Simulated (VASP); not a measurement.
Given:

```xyz
2
Lattice="2.6712 0.0000 0.0000 0.0000 2.6712 0.0000 0.0000 0.0000 3.7159" Properties=species:S:1:pos:R:3 pbc="T T T"
Co     0.0000     0.0000     0.0000
Pt     1.3356     1.3356     1.8580
```

The numbers are results of PBE GGA, VASP's PBE PAW potentials (set 64) (plane waves; VASP), not measurements. Numerical set-up: 300 eV cut-off, 8×8×6 Γ-centred mesh, first-order Methfessel-Paxton smearing of 0.10 eV, potentials Co Pt.

At this cut-off the stress carries a Pulay error, which pulls relaxed volumes low. The run has a spin-polarised start.

The ions, cell shape and volume are relaxed. Predict the relaxed structure.

```xyz
2
Lattice="2.6927 0.0000 0.0000 0.0000 2.6927 0.0000 0.0000 0.0000 3.7134" Properties=species:S:1:pos:R:3 pbc="T T T"
Co     0.0000     0.0000     0.0000
Pt     1.3463     1.3463     1.8567
```
Space group P4/mmm (123), at a tolerance of 0.03 Å. The cell ends with 2.36 μB, on the sites 1.94 0.43 μB.

How do energy and volume change from the first to the last step?

The energy (σ→0) changes by -2.7 meV/atom and the volume by +1.5 %, in 6 ionic steps.

The structure comes from a computed database's CoPt entry; how it stands against other phases isn't given here. This run relaxes it. Symmetry was kept, so distortions that lower it aren't found. The run is one of a series of settings (EDIFFG = -0.01, IBRION = 2, ISIF = 3, NSW = 50 against the base run), some of them coarse on purpose.
